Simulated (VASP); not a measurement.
Method: revPBE GGA, VASP's PBE PAW potentials (set 64) (plane waves; VASP).

VASP ran on this input.

File POSCAR:
```
YN
1
    0.0000000000     2.5130108506     2.5130108506
    2.5130108506     0.0000000000     2.5130108506
    2.5130108506     2.5130108506     0.0000000000
Y N
1 1
Direct
  0.0000000000   0.0000000000   0.0000000000
  0.5000000000   0.5000000000   0.5000000000
```

KPOINTS:
```
Regular mesh
0
G
  9 9 9
```

INCAR:
```
SIGMA = 0.05   # width (eV)
PREC = Accurate
ISMEAR = 0
LASPH = .TRUE.
LCHARG = .FALSE.
ALGO = Normal
LMAXMIX = 4   # l cut-off of mixed one-centre charges
ISIF = 2   # forces and stress, cell fixed
LWAVE = .FALSE.
LREAL = .FALSE.   # projection in real space or not
EDIFF = 1E-7   # SCF stop (eV)
NELM = 100
SYSTEM = YN
GGA = RE   # revPBE
ENCUT = 520   # plane-wave cut-off (eV)
```

POTCAR, in this order: Y_sv N (PBE.64 set). Program: vasp_std.

Output of the run:

File OSZICAR:
```
       N       E                     dE             d eps       ncg     rms          rms(c)
DAV:   1     0.580811957003E+02    0.58081E+02   -0.87789E+03   840   0.133E+03
DAV:   2    -0.175740133584E+02   -0.75655E+02   -0.69524E+02  1108   0.256E+02
DAV:   3    -0.210602183029E+02   -0.34862E+01   -0.34621E+01  1116   0.487E+01
DAV:   4    -0.211924657931E+02   -0.13225E+00   -0.13222E+00  1108   0.892E+00
DAV:   5    -0.211948596667E+02   -0.23939E-02   -0.23938E-02  1108   0.107E+00    0.264E+01
DAV:   6    -0.176919003427E+02    0.35030E+01   -0.18828E+01  1000   0.296E+01    0.283E+01
DAV:   7    -0.175057813577E+02    0.18612E+00   -0.14412E+00  1040   0.903E+00    0.215E+01
DAV:   8    -0.174997542733E+02    0.60271E-02   -0.34350E-01   976   0.557E+00    0.807E+00
DAV:   9    -0.174840854640E+02    0.15669E-01   -0.61398E-02  1072   0.207E+00    0.722E-01
DAV:  10    -0.174843316650E+02   -0.24620E-03   -0.80092E-04  1024   0.289E-01    0.603E-01
DAV:  11    -0.174846826291E+02   -0.35096E-03   -0.92399E-04  1120   0.338E-01    0.805E-02
DAV:  12    -0.174846809278E+02    0.17013E-05   -0.10992E-04  1036   0.889E-02    0.136E-01
DAV:  13    -0.174846790654E+02    0.18624E-05   -0.66957E-06  1088   0.248E-02    0.301E-02
DAV:  14    -0.174846785394E+02    0.52603E-06   -0.89076E-07  1108   0.911E-03    0.115E-02
DAV:  15    -0.174846780209E+02    0.51850E-06   -0.24224E-07   920   0.543E-03    0.143E-03
DAV:  16    -0.174846779893E+02    0.31574E-07   -0.53991E-09   468   0.730E-04
   1 F= -.17484678E+02 E0= -.17484678E+02  d E =-.244861E-10
```

### OUTCAR
```
------------------------ aborting loop because EDIFF is reached ----------------------------------------
  FORCE on cell =-STRESS in cart. coord.  units (eV):
  Direction    XX          YY          ZZ          XY          YZ          ZX
  --------------------------------------------------------------------------------------
  Total       -1.5598012     -1.5598012     -1.5598012     -0.0000000      0.0000000      0.0000000
  in kB      -78.7348022    -78.7348022    -78.7348022     -0.0000000      0.0000000      0.0000000
  external PRESSURE =     -78.7348022 kB  Pullay stress =       0.0000000 kB
  volume of cell :       31.74
      direct lattice vectors                 reciprocal lattice vectors
     0.000000000  2.513010851  2.513010851    -0.198964521  0.198964521  0.198964521
     2.513010851  0.000000000  2.513010851     0.198964521 -0.198964521  0.198964521
     2.513010851  2.513010851  0.000000000     0.198964521  0.198964521 -0.198964521
 POSITION                                       TOTAL-FORCE (eV/Angst)
 -----------------------------------------------------------------------------------
      0.00000      0.00000      0.00000         0.000000     -0.000000     -0.000000
      2.51301      2.51301      2.51301         0.000000      0.000000      0.000000
 -----------------------------------------------------------------------------------
    total drift:                                0.000000      0.000000      0.000000
  FREE ENERGIE OF THE ION-ELECTRON SYSTEM (eV)
  ---------------------------------------------------
  free  energy   TOTEN  =       -17.4846779893 eV

  energy  without entropy=      -17.4846779893  energy(sigma->0) =      -17.48467799
```
(Selected blocks of OUTCAR.)

OUTCAR:
```
 val. band max:        3.7625846207   @ k =   0.0000   0.0000   0.0000

 cond. band min:       4.1694966737   @ k =   0.4444   0.4444   0.0000


 Fermi energy:         3.9673240397

 k-point     1 :       0.0000    0.0000    0.0000
  band No.  band energies     occupation
      1     -37.4825      2.00000
      2     -17.1824      2.00000
      3     -17.1824      2.00000
      4     -17.1824      2.00000
      5      -8.9876      2.00000
      6       3.7626      2.00000
      7       3.7626      2.00000
      8       3.7626      2.00000
      9       6.7954      0.00000
     10       6.7954      0.00000
     11       6.7954      0.00000
     12       7.2246      0.00000

 k-point     2 :       0.1111    0.0000    0.0000
  band No.  band energies     occupation
      1     -37.4731      2.00000
      2     -17.2881      2.00000
      3     -17.1901      2.00000
      4     -17.1901      2.00000
      5      -8.8214      2.00000
      6       3.0353      2.00000
      7       3.3978      2.00000
      8       3.3978      2.00000
      9       6.8599      0.00000
     10       7.0660      0.00000
     11       7.0660      0.00000
     12       7.9429      0.00000

 k-point     3 :       0.2222    0.0000    0.0000
  band No.  band energies     occupation
      1     -37.4493      2.00000
      2     -17.5421      2.00000
      3     -17.2097      2.00000
      4     -17.2097      2.00000
      5      -8.4047      2.00000
      6       1.7579      2.00000
      7       2.6990      2.00000
      8       2.6990      2.00000
      9       7.1160      0.00000
     10       7.7726      0.00000
     11       7.7726      0.00000
     12       9.2918      0.00000

 k-point     4 :       0.3333    0.0000    0.0000
  band No.  band energies     occupation
      1     -37.4221      2.00000
      2     -17.8108      2.00000
      3     -17.2317      2.00000
      4     -17.2317      2.00000
      5      -7.9296      2.00000
      6       0.6546      2.00000
...
```

The compound is YN in the rock salt structure. This cell is one point of a volume scan, at 1.06 of the reference volume.
